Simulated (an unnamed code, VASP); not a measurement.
# Cross-check of ZnS (ZnS (10-10), 8 units) between VASP and the unnamed code

Aim: how closely do two programs agree when they are given the same cell, functional and k mesh? The cell is taken from a series of runs on this material, whose earlier steps may have relaxed, scaled, displaced or heated it; both programs get it as it stands.

Program: the unnamed code. Level of theory: plane waves, with VASP 6.6.1 beside it; PBE. Results are calculated unless marked as measured.

**1. The starting structure**

The cell holds 32 atoms: 16 Zn and 16 S. Cell: a = 3.820 Å, b = 6.260 Å, c = 42.260 Å, α = 90.0°, β = 90.0°, γ = 90.0°. It derives from ZnS (wurtzite ZnS). Vacuum lies along c.

**2. VASP: single point, PBE**

With cell and atoms fixed, the geometry can't cause a difference; cores, projectors, grids and the points listed under the comparison can.

Lines of VASP's logs that name or quote its potential files are left out.

Contents of INCAR:

```
SYSTEM = ZnS
PREC = Accurate
ENCUT = 400
EDIFF = 1E-06
NELM = 120
ISMEAR = 0
SIGMA = 0.01
LREAL = Auto
ALGO = Normal
GGA = PE
NBANDS = 168
LORBIT = 11
LWAVE = .FALSE.
LCHARG = .FALSE.
ISIF = 2
LDIPOL = .TRUE.
IDIPOL = 3
DIPOL = 0.5 0.5 0.5
LVHAR = .TRUE.
LASPH = .TRUE.
GGA_COMPAT = .FALSE.
EFERMI = MIDGAP
NELMDL = -8
KPAR = 4
```

Contents of POSCAR:

```
ZnS
1.0
    3.8200000000      0.0000000000      0.0000000000
    0.0000000000      6.2600000000      0.0000000000
    0.0000000000      0.0000000000     42.2602583113
Zn S
16 16
Direct
    0.0000000000      0.0507219027      0.2216390098
    0.5000000000      0.4875317250      0.2330220156
    0.5000000000      0.9980095071      0.2899352307
    0.0000000000      0.4929821467      0.3144810598
    0.0000000000      0.9962739886      0.3683257956
    0.5000000000      0.4952142774      0.3941381290
    0.5000000000      0.9957255665      0.4473412450
    0.0000000000      0.4955801407      0.4734584896
    0.0000000000      0.9955801407      0.5265415101
    0.5000000000      0.4957255665      0.5526587548
    0.5000000000      0.9952142774      0.6058618708
    0.0000000000      0.4962739886      0.6316742042
    0.0000000000      0.9929821466      0.6855189399
    0.5000000000      0.4980095071      0.7100647690
    0.5000000000      0.9875317250      0.7669779842
    0.0000000000      0.5507219027      0.7783609900
    0.0000000000      0.3877338316      0.2054551916
    0.5000000000      0.8719002644      0.2365326224
    0.5000000000      0.3730677236      0.2875686628
    0.0000000000      0.8701603754      0.3157888534
    0.0000000000      0.3715048878      0.3674117755
    0.5000000000      0.8710495477      0.3947880028
    0.5000000000      0.3713071780      0.4467904736
    0.0000000000      0.8712369370      0.4739556704
    0.0000000000      0.3712369370      0.5260443294
    0.5000000000      0.8713071780      0.5532095262
    0.5000000000      0.3710495477      0.6052119970
    0.0000000000      0.8715048878      0.6325882243
    0.0000000000      0.3701603753      0.6842111464
    0.5000000000      0.8730677236      0.7124313369
    0.5000000000      0.3719002644      0.7634673774
    0.0000000000      0.8877338316      0.7945448082
```

Contents of KPOINTS:

```
Automatic mesh
0
Gamma
8 4 1
0 0 0
```

The projector-augmented-wave data sets are Zn and S (PBE family, release 64).

Started as:

```sh
$ mpirun -np 4 vasp_std
```

Numbers of over 12 decimals in the logs are rounded to 6 here.

The log of the run:

```text
[banner, memory and clock lines left out]
running    4 mpi-ranks, on    1 nodes
[...]
LDA part: xc-table for (Slater+PW92), standard interpolation
 POSCAR, INCAR and KPOINTS ok, starting setup
[...]
entering main loop
       N       E                     dE             d eps       ncg     rms          rms(c)
DAV:   1     0.229745492727E+04    0.22975E+04   -0.10964E+05  5144   0.150E+03
DAV:   2     0.271847366512E+03   -0.20256E+04   -0.19405E+04  5360   0.382E+02
DAV:   3    -0.880925324554E+02   -0.35994E+03   -0.35425E+03  5600   0.163E+02
DAV:   4    -0.114710547826E+03   -0.26618E+02   -0.26433E+02  5720   0.412E+01
[...]
DAV:  27    -0.108373866533E+03   -0.65688E-05   -0.40101E-07  3288   0.298E-03    0.146E-03
DAV:  28    -0.108373868846E+03   -0.23125E-05   -0.20045E-07  3336   0.518E-03    0.547E-04
DAV:  29    -0.108373869489E+03   -0.64349E-06   -0.81737E-08  3224   0.109E-03
   1 F= -.10837387E+03 E0= -.10837387E+03  d E =0.000000E+00
```

From OUTCAR (step 2):

```text
  Total        1.8281274      3.6439135     -0.3972378      0.0000000      0.0000000      0.0000000
  in kB        2.8983257      5.7770856     -0.6297836      0.0000000      0.0000000      0.0000000
  external PRESSURE =       2.6818759 kB  Pullay stress =       0.0000000 kB

 POSITION                                       TOTAL-FORCE (eV/Angst)
 -----------------------------------------------------------------------------------
      0.00000      0.31752      9.36652         0.000000      0.009105     -0.000075
      1.91000      3.05195      9.84757         0.000000     -0.008989      0.000853
      1.91000      6.24754     12.25274         0.000000     -0.001486     -0.001164
      0.00000      3.08607     13.29005         0.000000      0.001749      0.000607
      0.00000      6.23668     15.56554         0.000000     -0.002521      0.000728
      1.91000      3.10004     16.65638         0.000000     -0.001284     -0.002029
      1.91000      6.23324     18.90476         0.000000     -0.001649     -0.000773
      0.00000      3.10233     20.00848         0.000000     -0.002572      0.001283
      0.00000      6.23233     22.25178         0.000000     -0.002572     -0.001283
      1.91000      3.10324     23.35550         0.000000     -0.001649      0.000773
      1.91000      6.23004     25.60388         0.000000     -0.001284      0.002029
      0.00000      3.10668     26.69472         0.000000     -0.002521     -0.000728
      0.00000      6.21607     28.97021         0.000000      0.001749     -0.000607
      1.91000      3.11754     30.00752         0.000000     -0.001486      0.001164
[...]
-----------------------------------------------------------------------------------
    total drift:                                0.000000     -0.007007     -0.000086

  FREE ENERGIE OF THE ION-ELECTRON SYSTEM (eV)
  ---------------------------------------------------
  free  energy   TOTEN  =      -108.3738694890 eV

  energy  without entropy=     -108.3738694890  energy(sigma->0) =     -108.37386949

[... 3 further parts left out ...]
[key lines of the parts left out:]
E-fermi :   0.1722
```

**3. The unnamed code: single point, PBE**

The unnamed code runs on its default PAW (the set named soft_2) files.

The same cell, functional and mesh now go to the unnamed code, which takes its cutoff from its data sets.

Contents of input.yaml:

```yaml
crystal:
  lattice:
    - [3.82, 0.0, 0.0]
    - [0.0, 6.26, 0.0]
    - [0.0, 0.0, 42.2602583113]
  atoms:
    - { symbol: Zn, position: [0.0, 0.0507219025, 0.2216390098] }
    - { symbol: S, position: [0.0, 0.3877338312, 0.2054551916] }
    - { symbol: Zn, position: [0.5, 0.4875317251, 0.2330220155] }
    - { symbol: S, position: [0.5, 0.8719002645, 0.2365326225] }
    - { symbol: Zn, position: [0.5, -0.0019904933, 0.2899352308] }
    - { symbol: S, position: [0.5, 0.373067723, 0.2875686629] }
    - { symbol: Zn, position: [0.0, 0.492982146, 0.3144810599] }
    - { symbol: S, position: [0.0, 0.8701603749, 0.3157888536] }
    - { symbol: Zn, position: [0.0, -0.0037260119, 0.3683257957] }
    - { symbol: S, position: [0.0, 0.3715048873, 0.3674117757] }
    - { symbol: Zn, position: [0.5, 0.495214277, 0.394138129] }
    - { symbol: S, position: [0.5, 0.8710495473, 0.394788003] }
    - { symbol: Zn, position: [0.5, -0.0042744339, 0.4473412451] }
    - { symbol: S, position: [0.5, 0.3713071777, 0.4467904739] }
    - { symbol: Zn, position: [0.0, 0.4955801406, 0.4734584898] }
    - { symbol: S, position: [0.0, 0.871236937, 0.4739556707] }
    - { symbol: Zn, position: [0.0, -0.0044198592, 0.5265415103] }
    - { symbol: S, position: [0.0, 0.3712369371, 0.5260443297] }
    - { symbol: Zn, position: [0.5, 0.4957255669, 0.552658755] }
    - { symbol: S, position: [0.5, 0.8713071782, 0.5532095264] }
    - { symbol: Zn, position: [0.5, -0.0047857221, 0.6058618709] }
    - { symbol: S, position: [0.5, 0.3710495481, 0.6052119972] }
    - { symbol: Zn, position: [0.0, 0.496273989, 0.6316742043] }
    - { symbol: S, position: [0.0, 0.8715048882, 0.6325882245] }
    - { symbol: Zn, position: [0.0, -0.0070178527, 0.68551894] }
    - { symbol: S, position: [0.0, 0.3701603758, 0.6842111465] }
    - { symbol: Zn, position: [0.5, 0.4980095075, 0.7100647691] }
    - { symbol: S, position: [0.5, 0.8730677241, 0.712431337] }
    - { symbol: Zn, position: [0.5, -0.0124682752, 0.7669779842] }
    - { symbol: S, position: [0.5, 0.3719002644, 0.7634673774] }
    - { symbol: Zn, position: [0.0, 0.5507219029, 0.77836099] }
    - { symbol: S, position: [0.0, 0.8877338321, 0.7945448082] }
kpoints:
  mp_grid: { grid: [8, 4, 1] }
hamiltonian:
  xc: pbe
scf:
  occupations: { method: fixed }
  convergence: { dr2_threshold: 1.0e-09 }
efield:
  axis: 3
  dipole_correction: true
  ramp_position: 0.97
  ramp_width: 0.06
output:
  eigenvalues: true
  dos: { projected: true, e_range: [-7, 7] }
  write_potential: true
  write_density: true
  volumetric_format: npy
checkpoint:
  write: end8.run
  compress: false
  write_wavefunctions: false
```

Started as:

```sh
$ dft run input.yaml --threads 16 --pin off --max-ram 32768MiB --backend cpu --events-out ev --progress --plain --runs-dir out
```

The log of the run:

```text
Engine: dft, aarch64-unknown-linux-gnu
Pseudopotentials: kind: paw
Pseudopotential: Zn, paw, valence charge 12, recommended cutoff 420 eV (normal), Zn.paw
Pseudopotential: S, paw, valence charge 6, recommended cutoff 420 eV (normal), S.paw
Functional definition: PBE
  parameter kappa = 0.804
  parameter beta = 0.066725
  exchange = pbe_x(kappa = kappa, mu = beta*pi^2/3)
  correlation = pbe_c(beta = beta)
Crystal: 32 atoms, lattice volume = 1010.578 Å³
Basis set: ecut = 420 eV, 19841 PW (Γ)
Bands: 176, of which v1, the nominal top of the filled ones, is band 144 counted from 1 (143 counted from 0)
Symmetry: 2 space group operations
k-points: 15 of 32 (time reversal used)
Non-local potential: Zn, projectors of the file, l = 0: 2, l = 1: 2, l = 2: 3, l = 3: 1
Non-local potential: S, projectors of the file, l = 0: 2, l = 1: 2, l = 2: 2
PAW form: soft (Blöchl's): semilocal exchange-correlation on the pseudo side does not see the compensation charge
PAW one-centre angular grid: Zn, 590 points (default); XC on 64 Gauss nodes
PAW one-centre angular grid: S, 110 points (default); XC on 64 Gauss nodes
Initial density: superposition of atomic densities (neutral atoms: chi_scale 0, normalization atom), corrected by the library's trained network
Initial wavefunctions: pseudopotential atomic-orbital guess
Functional: x = pbe(κ = 0.804, μ = 0.219515), c = pbe(β = 0.066725)
SCF iter   1: F=—  HF=-67562.497228 eV  |F-HF|=—  |Δ(HF+E_count)|=         —  Δρ=7.53e-4  dr2=2.58e-2  ethr=1.77e-3  p=-0.000 e·Å  D=-9.08e-10 V/Å  ΔV_dip=0.00 eV  dr2_dipole=1.66e-7  V_vac-E_F(+/−)=5.86/5.86 eV  ⟨swp⟩=5.4  Hψ=10362  notcnv=0  defer=435
efield: sawtooth ramp at fractional position 0.9700 (set: `efield.ramp_position`, or a place that a band, a saddle search or an elastic batch's reference lends), width 0.0600; the density the first Hamiltonian is built on has a dipole p = -0.000 e·Å; the dipole correction subtracts the counter field D = -9.08e-10 V/Å, which shifts the + side's vacuum level by +0.00 eV against the − side's; the planar-averaged density in the ramp window peaks in size at 3.3e-6 e/Å³
preconditioner: auto → Resta (q_TF=auto, 2.213 Å⁻¹)  ε∞=4.6  [insulator: Δε(μ)=2.140 eV  Ē_g=10.518 eV  n_scr=206 (ndim 8)  ℏωp=19.8 eV  f_vac=0.365  ε∞_Penn≈4.6  vacuum switching on, ρ_ref=8.0e-3 e/Å³]
SCF iter   2: F=—  HF=-67562.494656 eV  |F-HF|=—  |Δ(HF+E_count)|=   2.57e-3  Δρ=3.69e-4  dr2=3.62e-3  ethr=8.96e-6  p=-0.000 e·Å  D=-2.70e-5 V/Å  ΔV_dip=0.00 eV  dr2_dipole=7.78e-8  V_vac-E_F(+/−)=5.93/5.93 eV  ⟨swp⟩=3.3  Hψ=5401  notcnv=0  defer=450
density mixer auto → msr1: gapped (density of states about μ 0.01 of a free-electron gas's, 206 screened modes)
SCF iter   3: F=—  HF=-67562.495097 eV  |F-HF|=—  |Δ(HF+E_count)|=   4.42e-4  Δρ=2.19e-4  dr2=5.75e-4  ethr=1.26e-6  p=0.000 e·Å  D=7.88e-6 V/Å  ΔV_dip=-0.00 eV  dr2_dipole=9.67e-9  V_vac-E_F(+/−)=5.97/5.97 eV  ⟨swp⟩=2.3  Hψ=4279  notcnv=0  defer=450
SCF iter   4: F=—  HF=-67562.495066 eV  |F-HF|=—  |Δ(HF+E_count)|=   3.10e-5  Δρ=1.05e-4  dr2=1.26e-4  ethr=2.00e-7  p=0.000 e·Å  D=4.32e-6 V/Å  ΔV_dip=-0.00 eV  dr2_dipole=2.58e-9  V_vac-E_F(+/−)=5.98/5.98 eV  ⟨swp⟩=2.0  Hψ=4195  notcnv=0  defer=449
SCF iter   5: F=—  HF=-67562.495058 eV  |F-HF|=—  |Δ(HF+E_count)|=   8.60e-6  Δρ=3.34e-5  dr2=1.93e-5  ethr=4.39e-8  p=-0.000 e·Å  D=-3.66e-7 V/Å  ΔV_dip=0.00 eV  dr2_dipole=1.00e-11  V_vac-E_F(+/−)=5.99/5.99 eV  ⟨swp⟩=2.0  Hψ=4170  notcnv=0  defer=430
SCF iter   6: F=—  HF=-67562.494916 eV  |F-HF|=—  |Δ(HF+E_count)|=   1.41e-4  Δρ=1.08e-5  dr2=1.63e-6  ethr=6.71e-9  p=-0.000 e·Å  D=-3.33e-7 V/Å  ΔV_dip=0.00 eV  dr2_dipole=1.53e-12  V_vac-E_F(+/−)=5.99/5.99 eV  ⟨swp⟩=2.0  Hψ=4563  notcnv=0  defer=411
SCF iter   7: F=—  HF=-67562.494918 eV  |F-HF|=—  |Δ(HF+E_count)|=   1.16e-6  Δρ=4.76e-6  dr2=1.66e-7  ethr=5.67e-10  p=0.000 e·Å  D=6.21e-8 V/Å  ΔV_dip=-0.00 eV  dr2_dipole=4.85e-12  V_vac-E_F(+/−)=5.99/5.99 eV  ⟨swp⟩=2.0  Hψ=4405  notcnv=0  defer=411
SCF iter   8: F=—  HF=-67562.494918 eV  |F-HF|=—  |Δ(HF+E_count)|=   1.95e-8  Δρ=3.59e-6  dr2=7.98e-8  ethr=5.77e-11  p=-0.000 e·Å  D=-1.60e-7 V/Å  ΔV_dip=0.00 eV  dr2_dipole=1.56e-12  V_vac-E_F(+/−)=5.99/5.99 eV  ⟨swp⟩=2.0  Hψ=4205  notcnv=0  defer=411
SCF iter   9: F=—  HF=-67562.494918 eV  |F-HF|=—  |Δ(HF+E_count)|=   2.91e-8  Δρ=9.00e-7  dr2=8.70e-9  ethr=2.77e-11  p=-0.000 e·Å  D=-1.20e-7 V/Å  ΔV_dip=0.00 eV  dr2_dipole=5.04e-13  V_vac-E_F(+/−)=5.99/5.99 eV  ⟨swp⟩=2.0  Hψ=4160  notcnv=0  defer=411
SCF iter  10: F=-67562.494918 eV  HF=-67562.494918 eV  |F-HF|=5.38e-10  |Δ(HF+E_count)|=  9.60e-10  Δρ=2.63e-7  dr2=9.07e-10  ethr=1.00e-12  p=-0.000 e·Å  D=-2.83e-9 V/Å  ΔV_dip=0.00 eV  dr2_dipole=2.14e-13  V_vac-E_F(+/−)=6.00/6.00 eV  ⟨swp⟩=18.1  Hψ=17503  notcnv=0
SCF 1 converged in 10 iterations: F = -67562.494918 eV  dr2 = 9.07e-10
[...]
SCF converged after 10 iterations
Free energy (F): -67562.494918 eV
Harris-Foulkes:  -67562.494918 eV  (|F-HF|=5.38e-10)
Internal energy: -67562.494918 eV  (E = F + TS)
E sigma→0 (E₀):  -67562.494918 eV
Fermi energy:    1.396844 eV
Dipole field:    D = -0.000000 V/Å  (p = -0.000002 e·Å, saw-weighted, corrected)
Work function:   Φ+ = 5.9951 eV   Φ− = 5.9951 eV
Levels:          The Fermi level and band energies are counted from a zero that moves with the ramp; work functions are not
--- Per-component energies (eV) ---
  E_band       = -1182.853959
  E_kinetic    = 3805.286149
  E_local      = -339263.765775  (includes V_loc(G=0)·N_el)
  E_nonlocal   = 10285.433715
  E_hartree    = 166328.648541
  E_xc         = -3745.980858
  E_vxc        = -2226.648364  (∫ρ·V_xc dr)
  E_paw        = -38857.946728  (= ΣΔE_a)
  E_vpaw       = -6440.460264  (= ΣTr[D̂ρ^β])
  E_aug_tail   = -0.005748  (compensation charges beyond the density's cutoff)
  E_efield     = 0.000000  (sawtooth field / dipole correction)
  E_vefield    = 0.000000  (∫n·V_field dr)
  E_ewald      = 133885.835786
  E_smearing   = -0.000000  (= −TS)
  E_closure    = -0.000000  (closes the sum)
  Σ components = -67562.494918   (vs F -67562.494918, Δ=0.00e0)
--- Band table (eV; the first three rows and the last of 15) ---
  k-point 0: bands = [... 140 lower, 1.2513, 1.2590, 1.3854, 1.3968, 3.5341, 3.8001, 4.2115, 4.4570, ... 28 higher]
  k-point 1: bands = [... 140 lower, 1.0751, 1.0996, 1.2281, 1.2471, 4.3396, 4.4226, 4.6310, 4.6485, ... 28 higher]
  k-point 2: bands = [... 140 lower, 0.9315, 0.9315, 0.9958, 0.9958, 4.7429, 4.7429, 4.8474, 4.8474, ... 28 higher]
  k-point 14: bands = [... 140 lower, -0.0273, -0.0273, 0.2664, 0.2664, 4.8099, 4.8099, 4.9854, 4.9854, ... 28 higher]
```

Run time: 44 s. Hardware: 16 threads of Arm Neoverse V2, shared host; peak memory 10 GiB.

**4. Comparison**

Known differences besides the potentials themselves: fixed occupations in the unnamed code, narrow Gaussian smearing in VASP; the cutoff is 420 eV in the unnamed code and 400 eV in VASP (PREC = Accurate, projectors in real space). Total energies have different zeros and are not compared.

Both answers:

| quantity | unnamed code | VASP | difference |
| --- | --- | --- | --- |
| gap on the k mesh (eV) | 2.137 | 2.140 | -0.003 |

A gap on the mesh is an upper bound, since the band edges may lie between its points. Where the cell holds vacuum, a pressure given here is an average over it and none of the material.

**5. Summary of results**

- difference in gap on the k mesh (single point, PBE): -0.0030 eV

In words: The difference in gap on the k mesh is -0.0030 eV (single point, PBE), within the 0.08 eV picked in this series as the mark of a large difference. Such differences can come from data sets, numerical settings and the points named under the comparisons, not from the functional's error against experiment.

[Lines on the potential files, build, host, timing and source positions are cut from VASP's logs without a mark.]

[Logs are printed without paths, hosts, clocks, repeated set-up lines and the standing remarks that a program may print on its own settings, such as how far it seeks lower states.]

[Hosts, paths, dates, database ids (printed as entryN), source tags and the programs' standing remarks are cut or masked in the printed files.]

[VASP runs that did not converge can be left out without a line of their own.]
